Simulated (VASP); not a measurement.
SrTe (space group Fm-3m): the measured cell of entry 9008730 of the Crystallography Open Database is

```cif
data_Sr4Te4
_chemical_formula_sum 'Sr4 Te4'
_space_group_name_H-M_alt 'Fm-3m'
_space_group_IT_number 225
_space_group_name_Hall '-F 4 2 3'
_cell_length_a 6.47000
_cell_length_b 6.47000
_cell_length_c 6.47000
_cell_angle_alpha 90.000
_cell_angle_beta 90.000
_cell_angle_gamma 90.000
loop_
_atom_site_label
_atom_site_type_symbol
_atom_site_symmetry_multiplicity
_atom_site_Wyckoff_symbol
_atom_site_fract_x
_atom_site_fract_y
_atom_site_fract_z
_atom_site_occupancy
Sr1 Sr 4 a 0.00000 0.00000 0.00000 1
Te1 Te 4 b 0.50000 0.50000 0.50000 1
```
(The calculation used a cell of 2 atoms; values per cell refer to that cell.)

Level of theory: PBE GGA with D3 dispersion (Becke-Johnson damping), VASP's PBE PAW potentials (set 64) (plane waves; VASP). Run with 400 eV cut-off, 8×8×8 Γ-centred mesh, tetrahedra with Blöchl corrections, potentials Sr_sv Te.

The calculation is for a static lattice at zero pressure; the measurement, whose temperature isn't given here, holds thermal and zero-point expansion. The entry's conditions were not checked, so it may have been measured under pressure.

**Question.** How far does the relaxed conventional cell lie from the measured one?

**Answer.** 
```
             measured  computed  difference
-----------  --------  --------  ----------
a (Å)           6.470     6.622      +2.4 %
V (Å³/atom)     33.86     36.31      +7.2 %
```

The structure comes from a measured SrTe entry (Fm-3m) of the Crystallography Open Database, whose conditions weren't checked. It was relaxed first, which changed the volume by +7 %. Symmetry was kept, so distortions that lower it aren't found.
